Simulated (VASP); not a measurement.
These are PBEsol GGA, VASP's PBE PAW potentials (set 64) (plane waves; VASP 6.6.1) values and carry that method's errors.

The input files of a VASP run:

### INCAR
```
SYSTEM = TlCl
PREC = Accurate
ENCUT = 400
EDIFF = 1E-8
NELM = 100
ALGO = Normal
LREAL = .FALSE.
LASPH = .TRUE.
ISMEAR = 0
SIGMA = 0.01
GGA = PS
LMAXMIX = 4
LWAVE = .FALSE.
LCHARG = .FALSE.
IBRION = 8
NSW = 1
LEPSILON = .TRUE.
```

**POSCAR**
```
TlCl
1
    3.7676659106     0.0000000000     0.0000000000
    0.0000000000     3.7676659106     0.0000000000
    0.0000000000     0.0000000000     3.7676659106
Tl Cl
1 1
Direct
  0.0000000000   0.0000000000   0.0000000000
  0.5000000000   0.5000000000   0.5000000000
```

### KPOINTS
```
kpoints
0
Gamma
  7 7 7
```

POTCAR, in this order: Tl_d Cl (PBE.64 set). Program: vasp_std.

Output of the run:

**OUTCAR**
```


 HEAD OF MICROSCOPIC STATIC DIELECTRIC TENSOR (INDEPENDENT PARTICLE, excluding Hartree and local field effects)
 ------------------------------------------------------
           6.369052     0.000000     0.000000
           0.000000     6.369052     0.000000
          -0.000000     0.000000     6.369052
 ------------------------------------------------------

 MACROSCOPIC STATIC DIELECTRIC TENSOR (including local field effects in DFT)
 ------------------------------------------------------
           5.802336    -0.000000    -0.000000
           0.000000     5.802336     0.000000
          -0.000000     0.000000     5.802336
 ------------------------------------------------------

 PIEZOELECTRIC TENSOR (including local field effects)  for field in x, y, z        (e  Angst)
          XX          YY          ZZ          XY          YZ          ZX
  --------------------------------------------------------------------------------
  x     0.00000     0.00000     0.00000     0.00000     0.00000     0.00000
  y     0.00000     0.00000     0.00000     0.00000     0.00000     0.00000
  z     0.00000     0.00000     0.00000     0.00000     0.00000     0.00000

 PIEZOELECTRIC TENSOR (including local field effects)  for field in x, y, z        (C/m^2)
          XX          YY          ZZ          XY          YZ          ZX
  --------------------------------------------------------------------------------
  x     0.00000     0.00000     0.00000     0.00000     0.00000     0.00000
  y     0.00000     0.00000     0.00000     0.00000     0.00000     0.00000
  z     0.00000     0.00000     0.00000     0.00000     0.00000     0.00000

 BORN EFFECTIVE CHARGES (including local field effects) (in |e|, cummulative output)
 ---------------------------------------------------------------------------------
 ion    1
    1     2.10863    -0.00000     0.00000
    2    -0.00000     2.10863     0.00000
    3    -0.00000    -0.00000     2.10863
 ion    2
    1    -2.10863     0.00000    -0.00000
    2     0.00000    -2.10863    -0.00000
    3     0.00000     0.00000    -2.10863
```
(Selected blocks of OUTCAR.)

The dielectric response may not be converged in the k-mesh; for small gaps it tends to come out too large.

The compound is TlCl in the CsCl type structure. It was relaxed first, which changed the volume by -6 %.
